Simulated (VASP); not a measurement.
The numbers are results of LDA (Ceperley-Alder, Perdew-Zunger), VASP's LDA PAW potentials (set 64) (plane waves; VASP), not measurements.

Input for VASP

**INCAR**
```
IBRION=2   # conjugate gradients
EDIFF=1E-6
ISMEAR=1
LWAVE=F
ISIF=3   # ions, shape and volume
PREC=Accurate
ALGO=Normal
LREAL=F
PSTRESS=300
SIGMA=0.1
NELM=100
NSW=40   # most ionic steps
ENCUT=500
LCHARG=F
LMAXMIX=6   # l cut-off of mixed one-centre charges
SYSTEM=PtTe2
LASPH=T
EDIFFG=-0.02   # ionic stop
```

POSCAR:
```
PtTe2
1
    1.9288066513    -3.3407858033     0.0000000000
    1.9288066513     3.3407858033    -0.0000000000
    0.0000000000    -0.0000000000     4.4708665668
Te Pt
2 1
Direct
  0.3333330000   0.6666670000   0.2868527956
  0.6666670000   0.3333330000   0.7131472044
  0.0000000000   0.0000000000   0.0000000000
```

**KPOINTS**
```
Automatic mesh
0
Gamma
9 9 7
0 0 0
```

POTCAR, in this order: Te Pt (LDA.64 set). Program: vasp_std.

What VASP printed:

File OSZICAR:
```
       N       E                     dE             d eps       ncg     rms          rms(c)
DAV:   1     0.112690074204E+03    0.11269E+03   -0.94972E+03  2078   0.124E+03
DAV:   2    -0.114845319406E+02   -0.12417E+03   -0.12153E+03  2589   0.231E+02
DAV:   3    -0.158016640632E+02   -0.43171E+01   -0.42899E+01  2686   0.455E+01
DAV:   4    -0.158433888701E+02   -0.41725E-01   -0.41690E-01  2357   0.506E+00
DAV:   5    -0.158442151757E+02   -0.82631E-03   -0.82629E-03  2777   0.677E-01    0.193E+01
DAV:   6    -0.154999060347E+02    0.34431E+00   -0.17798E+00  2203   0.125E+01    0.120E+01
DAV:   7    -0.154199874339E+02    0.79919E-01   -0.45835E-01  2161   0.684E+00    0.389E+00
DAV:   8    -0.153841585631E+02    0.35829E-01   -0.83921E-02  2203   0.296E+00    0.758E-01
DAV:   9    -0.153837926146E+02    0.36595E-03   -0.84833E-03  2518   0.724E-01    0.232E-01
DAV:  10    -0.153837212138E+02    0.71401E-04   -0.66685E-04  2336   0.236E-01    0.123E-01
DAV:  11    -0.153837174794E+02    0.37345E-05   -0.58529E-05  2448   0.727E-02    0.385E-02
DAV:  12    -0.153837126252E+02    0.48541E-05   -0.12873E-05  2399   0.362E-02    0.201E-02
DAV:  13    -0.153837119129E+02    0.71235E-06   -0.39010E-06  2150   0.161E-02
   1 F= -.45949974E+01 E0= -.45949407E+01  d E =-.459500E+01
```

**OUTCAR**
```
------------------------ aborting loop because EDIFF is reached ----------------------------------------
  FORCE on cell =-STRESS in cart. coord.  units (eV):
  Direction    XX          YY          ZZ          XY          YZ          ZX
  --------------------------------------------------------------------------------------
  Total       10.7922919     10.7922575     10.7768498      0.0000000      0.0000000      0.0000000
  in kB      300.0994733    300.0985184    299.6700782      0.0000000      0.0000000      0.0000000
  external PRESSURE =      -0.0439767 kB  Pullay stress =     300.0000000 kB
  volume of cell :       57.62
      direct lattice vectors                 reciprocal lattice vectors
     1.928806651 -3.340785803  0.000000000     0.259227642 -0.149665387  0.000000000
     1.928806651  3.340785803  0.000000000     0.259227642  0.149665387  0.000000000
     0.000000000  0.000000000  4.470866567     0.000000000  0.000000000  0.223670285
  FREE ENERGIE OF THE ION-ELECTRON SYSTEM (eV)
  ---------------------------------------------------
  free  energy   TOTEN  =       -15.3837119129 eV

  energy  without entropy=      -15.3835418232  energy(sigma->0) =      -15.38365522
  enthalpy is  TOTEN    =        -4.5949973539 eV   P V=       10.7887145589

 reached required accuracy - stopping structural energy minimisation
```
(Selected blocks of OUTCAR.)

The compound is PtTe2 in the 1T layered structure. It was relaxed first under an external pressure of 30 GPa.
